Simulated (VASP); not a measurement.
```
CdTe
1.0
    4.67131     0.00000     0.00000
   -2.33565     4.04547     0.00000
    0.00000     0.00000     7.64397
Cd Te
2 2
Direct
  0.33333   0.66667   0.00046
  0.66667   0.33333   0.50046
  0.33333   0.66667   0.37454
  0.66667   0.33333   0.87454
```

Level of theory: PBE GGA, VASP's PBE PAW potentials (set 64) (plane waves; VASP). Run with 400 eV cut-off, Gaussian smearing of 0.050 eV, potentials Cd Te.

Unless said otherwise, spin-orbit coupling is left out, though it shifts the bands of the heavy elements here.

Task: Estimate the band gap (along the path) with the smallest direct gap where there is one.

Result: 
The band gap (along the path) comes out as 0.62 eV and the smallest direct gap (along the path) is 0.62 eV.

The structure comes from a computed database's CdTe entry (P6_3mc); how it stands against other phases isn't given here. It was relaxed first.
